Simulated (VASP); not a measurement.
# NiS2 (R3m) in VASP: settings compared, part 2 of 2

VASP 6.6.1. Earlier steps stand in the parts before.

## 3. Single point, PBE

INCAR

```
SYSTEM = NiS2
ALGO = Normal
EDIFF = 1E-6
ENCUT = 600
GGA = PE
GGA_COMPAT = .False.
ISIF = 2
ISMEAR = -1
LASPH = .True.
LCHARG = .False.
LREAL = .False.
LWAVE = .False.
NBANDS = 18
NELM = 120
PREC = Accurate
SIGMA = 0.02
```

KPOINTS

```
k-points
0
Gamma
  4 4 4
  0 0 0
```

POSCAR

```
NiS2
1.0
    1.7255317181      0.9962362020      4.9172995063
   -1.7255317181      0.9962362020      4.9172995063
    0.0000000000     -1.9924724039      4.9172995063
Ni S
1 2
Direct
   -0.0000314060     -0.0000314060     -0.0000314060
    0.4072587151      0.4072587151      0.4072587151
    0.2594393576      0.2594393576      0.2594393576
```

Potentials or basis: VASP PAW PBE potentials, release 64 (Ni, S).

Command:

```sh
> cat potpaw_PBE.64/Ni/POTCAR potpaw_PBE.64/S/POTCAR > POTCAR
> mpirun -np 1 vasp_std > vasp.out
```

OUTCAR:

```text
SYSTEM = NiS2
   EDIFF = 1E-6
   ENCUT = 600
   GGA = PE
   ISIF = 2
   ISMEAR = -1
   LASPH = .True.
   LREAL = .False.
   NELM = 120
   PREC = Accurate

 ion  position               nearest neighbor table
   1  1.000  1.000  1.000-   3 2.27   3 2.27   3 2.27   2 2.27   2 2.27   2 2.27
   2  0.407  0.407  0.407-   3 2.18   1 2.27   1 2.27   1 2.27
   3  0.259  0.259  0.259-   2 2.18   1 2.27   1 2.27   1 2.27

  LATTYP: Found a trigonal (rhomboedric) cell.
 ALAT       =     5.3056366927
 COS(alpha) =     0.7884559215

  Lattice vectors:

[... 448 lines left out ...]

  FORCE on cell =-STRESS in cart. coord.  units (eV):
  Direction    XX          YY          ZZ          XY          YZ          ZX
  --------------------------------------------------------------------------------------
  -------------------------------------------------------------------------------------
  Total        1.1118465      1.1118465      0.6672380      0.0000000      0.0000000     -0.0000000
  in kB       35.1230505     35.1230505     21.0779392      0.0000000      0.0000000     -0.0000000
  external PRESSURE =      30.4413467 kB  Pullay stress =       0.0000000 kB

 VOLUME and BASIS-vectors are now :
 -----------------------------------------------------------------------------
  energy-cutoff  :      600.00
  volume of cell :       50.72
      direct lattice vectors                 reciprocal lattice vectors
     1.725531718  0.996236202  4.917299506     0.289765754  0.167296336  0.067787885
    -1.725531718  0.996236202  4.917299506    -0.289765754  0.167296336  0.067787885
     0.000000000 -1.992472404  4.917299506     0.000000000 -0.334592673  0.067787885

 POSITION                                       TOTAL-FORCE (eV/Angst)
 -----------------------------------------------------------------------------------
      0.00000      0.00000     14.75144         0.000000     -0.000000     -0.015486
      0.00000      0.00000      6.00784         0.000000      0.000000      0.092008
      0.00000      0.00000      3.82722         0.000000     -0.000000     -0.076522
 -----------------------------------------------------------------------------------
    total drift:                                0.000000      0.000000     -0.000071

  FREE ENERGIE OF THE ION-ELECTRON SYSTEM (eV)
  ---------------------------------------------------
  free  energy   TOTEN  =       -13.9131919616 eV

  energy  without entropy=      -13.9055206938  energy(sigma->0) =      -13.90935633
```

OSZICAR:

```text
N       E                     dE             d eps       ncg     rms          rms(c)
DAV:   1     0.143330966583E+03    0.14333E+03   -0.10721E+04   468   0.136E+03
DAV:   2    -0.163354647833E+01   -0.14496E+03   -0.13808E+03   488   0.278E+02
DAV:   3    -0.149982279661E+02   -0.13365E+02   -0.13074E+02   592   0.904E+01
DAV:   4    -0.153532850961E+02   -0.35506E+00   -0.35250E+00   578   0.143E+01
DAV:   5    -0.153622713464E+02   -0.89863E-02   -0.89828E-02   650   0.241E+00    0.191E+01
DAV:   6    -0.209181129672E+02   -0.55558E+01   -0.64093E+01   502   0.126E+02    0.277E+01
DAV:   7    -0.142045537230E+02    0.67136E+01   -0.93099E+00   602   0.915E+01    0.886E+00
DAV:   8    -0.141244745651E+02    0.80079E-01   -0.54334E+00   698   0.393E+01    0.620E+00
DAV:   9    -0.139171037939E+02    0.20737E+00   -0.16515E+00   636   0.182E+01    0.105E+00
DAV:  10    -0.139149910709E+02    0.21127E-02   -0.51094E-02   582   0.215E+00    0.637E-01
DAV:  11    -0.139134788861E+02    0.15122E-02   -0.35749E-03   714   0.684E-01    0.285E-01
DAV:  12    -0.139132652264E+02    0.21366E-03   -0.51458E-04   676   0.198E-01    0.127E-01
DAV:  13    -0.139132172794E+02    0.47947E-04   -0.92788E-05   712   0.107E-01    0.809E-02
DAV:  14    -0.139131905496E+02    0.26730E-04   -0.90552E-05   544   0.140E-01    0.200E-02
DAV:  15    -0.139131919928E+02   -0.14432E-05   -0.13767E-05   522   0.273E-02    0.501E-03
DAV:  16    -0.139131919616E+02    0.31212E-07   -0.45712E-07   330   0.783E-03
   1 F= -.13913192E+02 E0= -.13909356E+02  d E =-.767127E-02
```

It took 50 s on 1 thread of Intel Xeon 8481C, shared host; peak memory 0.24 GiB.

What came out:

```yaml
Free_energy: -13.9132 eV
Pressure: 3.0 GPa
Largest_force: 0.092 eV/Å
Band_gap_on_the_k_mesh: zero (bands 11 and 12 overlap by 0.21 eV)
```

Forces on the atoms (eV/Å):
```
Ni   0.000  0.000 -0.015
S    0.000  0.000  0.092
S    0.000  0.000 -0.077
```

Stress tensor (GPa, compression positive):
```
3.51 0.00 0.00
0.00 3.51 0.00
0.00 0.00 2.11
```

Levels at points of the mesh, in eV from the Fermi level:
```
           k point  band 8  band 9  band 10  band 11  band 12  band 13  band 14  band 15
(0.00, 0.00, 0.00)   -1.99    0.00     0.00     0.11     0.11     1.92     2.75     6.63
(0.50, 0.00, 0.00)   -2.63   -2.14    -1.88    -1.70     0.32     1.82     4.11     4.75
(0.50, 0.50, 0.00)   -2.64   -2.19    -2.11    -1.80     0.90     1.18     3.65     6.72
(0.50, 0.50, 0.50)   -1.71   -1.00    -0.07    -0.07     0.32     0.32     2.44     6.37
```

Caveat: the k points lie up to 0.54 Å⁻¹ apart; the run has no spin polarisation. With open d or f shells a metallic result of PBE can be an artefact of self-interaction; +U or a hybrid may open a gap.
